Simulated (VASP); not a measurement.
# LaCuS2 (R-3m) in VASP: single point with PBEsol

Aim: the single point of LaCuS2 with PBEsol.

Program: VASP 6.6.1. These are calculated values, not measurements. Logs are shortened: lines on timing, memory, paths and dates and some standing lists are left out, and cuts for length are marked.

## 1. The cell of the first run

Symmetry: R-3m, No. 166, trigonal system. The conventional cell has a = 4.132 Å, b = 4.132 Å, c = 17.109 Å, α = 90.00°, β = 90.00°, γ = 120.00°. Cu (site symmetry -3m) has 6 S at 2.70 Å and 6 La at 3.72 Å within 3.8 Å. La (site symmetry -3m) has 6 S at 2.87 Å and 6 Cu at 3.72 Å within 3.8 Å. S (site symmetry 3m) has 3 Cu at 2.70 Å and 3 La at 2.87 Å and 3 S at 3.47 Å within 3.6 Å.

## 2. Single point, PBEsol

Input file INCAR:

```
PREC = Accurate
ENCUT = 520
EDIFF = 1E-6
ISMEAR = 0
SIGMA = 0.01
LREAL = F
LASPH = T
NELM = 100
ALGO = Normal
ISIF = 2
LWAVE = F
LCHARG = F
GGA = PS
NBANDS = 25
```

Input file KPOINTS:

```
regular mesh
0
Gamma
  6 6 6
```

Input file POSCAR:

```
LaCuS2
1.0
    2.0659896073      1.1927996559      5.7030646401
   -2.0659896073      1.1927996559      5.7030646401
    0.0000000000     -2.3855993118      5.7030646401
Cu La S
1 1 2
Direct
    1.0000000000      0.0000000000      0.0000000000
    0.5000000000      0.5000000000      0.5000000000
    0.2596595099      0.2596595099      0.2596595099
    0.7403404901      0.7403404901      0.7403404901
```

Potentials or basis: VASP PAW PBE potentials, release 64 (Cu, La, S).

Run with:

```bash
$ cat potpaw_PBE.64/Cu/POTCAR potpaw_PBE.64/La/POTCAR potpaw_PBE.64/S/POTCAR > POTCAR
$ mpirun -np 1 vasp_std > vasp.out
```

OUTCAR:

```text
PREC = Accurate
   ENCUT = 520
   EDIFF = 1E-6
   ISMEAR = 0
   LREAL = F
   LASPH = T
   NELM = 100
   ISIF = 2
   GGA = PS

 ion  position               nearest neighbor table
   1  0.000  0.000  0.000-   4 2.70   3 2.70   4 2.70   4 2.70   3 2.70   3 2.70
   2  0.500  0.500  0.500-   3 2.87   4 2.87   3 2.87   3 2.87   4 2.87   4 2.87
   3  0.260  0.260  0.260-   1 2.70   1 2.70   1 2.70   2 2.87   2 2.87   2 2.87
   4  0.740  0.740  0.740-   1 2.70   1 2.70   1 2.70   2 2.87   2 2.87   2 2.87

  LATTYP: Found a trigonal (rhomboedric) cell.
 ALAT       =     6.1819115463
 COS(alpha) =     0.7766218513

  Lattice vectors:

 A1 = (   2.0659896073,   1.1927996559,   5.7030646401)
 A2 = (  -2.0659896073,   1.1927996559,   5.7030646401)
 A3 = (   0.0000000000,  -2.3855993118,   5.7030646401)

Analysis of symmetry for initial positions (statically):
=====================================================================
 Subroutine PRICEL returns:
 Original cell was already a primitive cell.

 Routine SETGRP: Setting up the symmetry group for a
 trigonal (rhombohedral) supercell.

 Subroutine GETGRP returns: Found 12 space group operations
 (whereof 12 operations were pure point group operations)
 out of a pool of 12 trial point group operations.

The static configuration has the point symmetry D_3d.

Analysis of symmetry for dynamics (positions and initial velocities):
=====================================================================
 Subroutine PRICEL returns:
 Original cell was already a primitive cell.

 Routine SETGRP: Setting up the symmetry group for a
 trigonal (rhombohedral) supercell.

 Subroutine GETGRP returns: Found 12 space group operations
 (whereof 12 operations were pure point group operations)
 out of a pool of 12 trial point group operations.

The dynamic configuration has the point symmetry D_3d.

 Subroutine INISYM returns: Found 12 space group operations
 (whereof 12 operations are pure point group operations),
 and found     1 'primitive' translations

----------------------------------------------------------------------------------------

                                     Primitive cell

  volume of cell :      84.3248

  direct lattice vectors                    reciprocal lattice vectors
     2.065989607  1.192799656  5.703064640     0.242014770  0.139727293  0.058448107
    -2.065989607  1.192799656  5.703064640    -0.242014770  0.139727293  0.058448107
     0.000000000 -2.385599312  5.703064640     0.000000000 -0.279454585  0.058448107

  length of vectors
     6.181911546  6.181911546  6.181911546     0.285501395  0.285501395  0.285501395

  position of ions in fractional coordinates (direct lattice)
     0.000000000  0.000000000  0.000000000
     0.500000000  0.500000000  0.500000000
     0.259659510  0.259659510  0.259659510
     0.740340490  0.740340490  0.740340490

  ion indices of the primitive-cell ions
   primitive index   ion index
                 1           1
                 2           2
                 3           3
                 4           4

----------------------------------------------------------------------------------------

 KPOINTS: regular mesh

Automatic generation of k-mesh.
 Grid dimensions read from file:
 generate k-points for:    6    6    6

 Generating k-lattice:

  Cartesian coordinates                     Fractional coordinates (reciprocal lattice)
     0.040335795  0.023287882  0.009741351     0.166666667  0.000000000  0.000000000
    -0.040335795  0.023287882  0.009741351     0.000000000  0.166666667  0.000000000
     0.000000000 -0.046575764  0.009741351     0.000000000  0.000000000  0.166666667

  Length of vectors
     0.047583566  0.047583566  0.047583566

  Shift w.r.t. Gamma in fractional coordinates (k-lattice)
     0.000000000  0.000000000  0.000000000

 Subroutine IBZKPT returns following result:
 ===========================================

 Found     32 irreducible k-points:

 Following reciprocal coordinates:
            Coordinates               Weight
  0.000000  0.000000  0.000000      1.000000
  0.166667  0.000000  0.000000      6.000000
  0.333333  0.000000 -0.000000      6.000000
  0.500000  0.000000  0.000000      3.000000
  0.166667  0.166667  0.000000      6.000000
  0.333333  0.166667 -0.000000     12.000000
[... 16 lines left out ...]
  0.500000  0.500000  0.166667      6.000000
 -0.333333  0.500000  0.166667     12.000000
 [... further k-points ...]
   k-points           NKPTS =     32   k-points in BZ     NKDIM =     32   number of bands    NBANDS=     25
   number of dos      NEDOS =    301   number of ions     NIONS =      4
   total plane-waves  NPLWV = 110592
   dimension x,y,z NGX =    48 NGY =   48 NGZ =   48
   dimension x,y,z NGXF=    96 NGYF=   96 NGZF=   96
   ions per type =               1   1   2
   NGX,Y,Z   is equivalent  to a cutoff of  12.91, 12.91, 12.91 a.u.
   NGXF,Y,Z  is equivalent  to a cutoff of  25.82, 25.82, 25.82 a.u.
 SYSTEM =  unknown system
   PREC   = accura    normal or accurate (medium, high low for compatibility)
   ISTART =      0    job   : 0-new  1-cont  2-samecut
   ICHARG =      2    charge: 1-file 2-atom 10-const
   ISPIN  =      1    spin polarized calculation?
   LNONCOLLINEAR =      F non collinear calculations
   LSORBIT =      F    spin-orbit coupling
   LASPH  =      T    aspherical Exc in radial PAW
   ENCUT  =  520.0 eV  38.22 Ry    6.18 a.u.  11.49 11.49 11.49*2*pi/ulx,y,z
   NELM   =    100;   NELMIN=  2; NELMDL= -5     # of ELM steps
   EDIFF  = 0.1E-05   stopping-criterion for ELM
   LREAL  =      F    real-space projection
   EDIFFG = 0.1E-04   stopping-criterion for IOM
   NSW    =      0    number of steps for IOM
   IBRION =     -1    ionic relax: 0-MD 1-quasi-New 2-CG
   NFREE  =      0    steps in history (QN), initial steepest desc. (CG)
   ISIF   =      2    stress and relaxation
   ISYM   =      2    0-nonsym 1-usesym 2-fastsym
   POTIM  = 0.5000    time-step for ionic-motion
   TEBEG  =    0.0;   TEEND  =   0.0 temperature during run
   PSTRESS=    0.0 pullay stress
   NELECT =      34.0000    total number of electrons
   NUPDOWN=      -1.0000    fix difference up-down
   EMIN   =  10.00;   EMAX   =-10.00  energy-range for DOS
   EFERMI =   0.00;   METHOD = LEGACY
   ISMEAR =     0;   SIGMA  =   0.01  broadening in eV -4-tet -1-fermi 0-gaus
   EFERMI_NEDOS =   21; number of points for ismear=-14 and -15
   IALGO  =     38    algorithm
   IMIX   =      4    mixing-type and parameters
     AMIX     =   0.40;   BMIX     =  1.00
     AMIX_MAG =   1.60;   BMIX_MAG =  1.00
  volume/ion in A,a.u.               =      21.08       142.26
  Fermi-wavevector in a.u.,A,eV,Ry     =   1.209436  2.285502 19.901710  1.462734
  Thomas-Fermi vector in A             =   2.345013
   LORBIT       =      0    0 simple, 1 ext, 2 COOP (PROOUT), +10 PAW based schemes
   GGA     = PS    functional components
   LHFCALC =     F    Hartree Fock is set to
   AEXX    =    0.0000 exact exchange contribution
   IVDW    =     0    specifies the selected vdW correction
   LEPSILON=     F    determine dielectric tensor
   LRPA    =     F    only Hartree local field effects (RPA)
 non-spin polarized calculation
 Gauss-broadening in eV      SIGMA  =   0.01
  energy-cutoff  :      520.00
  volume of cell :       84.32
 maximum number of plane-waves:      2295
 NGX is ok and might be reduce to    48
   NGX = 23   NGY = 23   NGZ = 23

 number of electron      33.9999994 magnetization

 Free energy of the ion-electron system (eV)
  ---------------------------------------------------
  ext. energy  EPLUGINS =         0.00000000
  ---------------------------------------------------
  free energy    TOTEN  =       -23.34360668 eV

  energy without entropy =      -23.34360668  energy(sigma->0) =      -23.34360668

 E-fermi :   6.4976     XC(G=0): -10.4151

 val. band max:        6.3619967585   @ k =   0.5000   0.0000   0.0000
 cond. band min:       7.8194994483   @ k =   0.5000   0.5000   0.0000
 fundamental gap:      1.4575026897
 Fermi energy:         6.4976074259

 k-point     1 :       0.0000    0.0000    0.0000
  band No.  band energies     occupation
      1     -25.5626      2.00000
      2      -9.7819      2.00000
      3      -9.1335      2.00000
      4      -9.1335      2.00000
      5      -6.3789      2.00000
      6      -4.5438      2.00000
[... 17 lines left out ...]
     24       9.5291      0.00000
     25       9.7245      0.00000

 k-point     2 :       0.1667    0.0000    0.0000
  band No.  band energies     occupation
      1     -25.5492      2.00000
      2      -9.7051      2.00000
      3      -9.4073      2.00000
      4      -9.1715      2.00000
      5      -6.0494      2.00000
      6      -4.7633      2.00000
[... 17 lines left out ...]
     24       9.4728      0.00000
     25       9.7214      0.00000

 k-point     3 :       0.3333    0.0000   -0.0000
  band No.  band energies     occupation
      1     -25.5223      2.00000
      2      -9.8590      2.00000
      3      -9.5171      2.00000
      4      -9.2460      2.00000
      5      -5.7238      2.00000
      6      -4.8946      2.00000
[... 17 lines left out ...]
     24       9.5607      0.00000
     25       9.7387      0.00000

 k-point     4 :       0.5000    0.0000    0.0000
  band No.  band energies     occupation
      1     -25.5088      2.00000
      2     -10.0454      2.00000
      3      -9.4174      2.00000
      4      -9.2824      2.00000
      5      -5.8141      2.00000
      6      -4.7045      2.00000
[... 17 lines left out ...]
     24       9.5858      0.00000
     25       9.7994      0.00000
[... 477 lines left out ...]
 k-point    22 :      -0.1667    0.3333    0.1667
  band No.  band energies     occupation
      1     -25.5088      2.00000
      2      -9.9375      2.00000
      3      -9.4622      2.00000
      4      -9.3970      2.00000
      5      -5.4118      2.00000
      6      -5.1024      2.00000
[... 17 lines left out ...]
     24       9.5514      0.00000
     25       9.7098      0.00000

 k-point    23 :       0.5000    0.5000    0.1667
  band No.  band energies     occupation
      1     -25.5221      2.00000
      2      -9.8685      2.00000
      3      -9.5444      2.00000
      4      -9.2478      2.00000
      5      -5.5261      2.00000
      6      -5.0134      2.00000
[... 17 lines left out ...]
     24       9.6652      0.00000
     25       9.6967      0.00000

 k-point    24 :      -0.3333    0.5000    0.1667
  band No.  band energies     occupation
      1     -25.5087      2.00000
      2      -9.9328      2.00000
      3      -9.4865      2.00000
      4      -9.3944      2.00000
      5      -5.5150      2.00000
      6      -4.9284      2.00000
[... 17 lines left out ...]
     24       9.5971      0.00000
     25       9.7565      0.00000

 [... further k-points ...]

------------------------ aborting loop because EDIFF is reached ----------------------------------------

  FORCE on cell =-STRESS in cart. coord.  units (eV):
  Direction    XX          YY          ZZ          XY          YZ          ZX
  --------------------------------------------------------------------------------------
  -------------------------------------------------------------------------------------
  Total       -1.8350356     -1.8350356     -1.9680958      0.0000000      0.0000000      0.0000000
  in kB      -34.8658201    -34.8658201    -37.3939745      0.0000000      0.0000000      0.0000000
  external PRESSURE =     -35.7085382 kB  Pullay stress =       0.0000000 kB

 VOLUME and BASIS-vectors are now :
 -----------------------------------------------------------------------------
  energy-cutoff  :      520.00
  volume of cell :       84.32
      direct lattice vectors                 reciprocal lattice vectors
     2.065989607  1.192799656  5.703064640     0.242014770  0.139727293  0.058448107
    -2.065989607  1.192799656  5.703064640    -0.242014770  0.139727293  0.058448107
     0.000000000 -2.385599312  5.703064640     0.000000000 -0.279454585  0.058448107

 POSITION                                       TOTAL-FORCE (eV/Angst)
 -----------------------------------------------------------------------------------
      0.00000      0.00000      0.00000         0.000000     -0.000000      0.000000
      0.00000      0.00000      8.55460        -0.000000     -0.000000     -0.000000
      0.00000      0.00000      4.44256         0.000000     -0.000000      0.018350
      0.00000      0.00000     12.66663         0.000000      0.000000     -0.018350
 -----------------------------------------------------------------------------------
    total drift:                                0.000000      0.000000     -0.000000

  FREE ENERGIE OF THE ION-ELECTRON SYSTEM (eV)
  ---------------------------------------------------
  free  energy   TOTEN  =       -23.3436066770 eV

  energy  without entropy=      -23.3436066770  energy(sigma->0) =      -23.34360668
```

It took 5.4 min on 1 thread of AMD EPYC 7R13, shared host; peak memory 0.36 GiB.

What came out:

```yaml
Free_energy: -23.3436 eV
Pressure: -3.6 GPa
Largest_force: 0.018 eV/Å
Band_gap_on_the_k_mesh: 1.46 eV (least direct gap 1.76 eV)
```

Forces on the atoms (eV/Å):
```
Cu   0.000  0.000  0.000
La   0.000  0.000  0.000
S    0.000  0.000  0.018
S    0.000  0.000 -0.018
```

Caveat: the cell stands under tension; the PAW data sets were made with another functional, which shifts forces and pressure a little; spin-orbit coupling is left out, which moves the levels of the heavy elements.
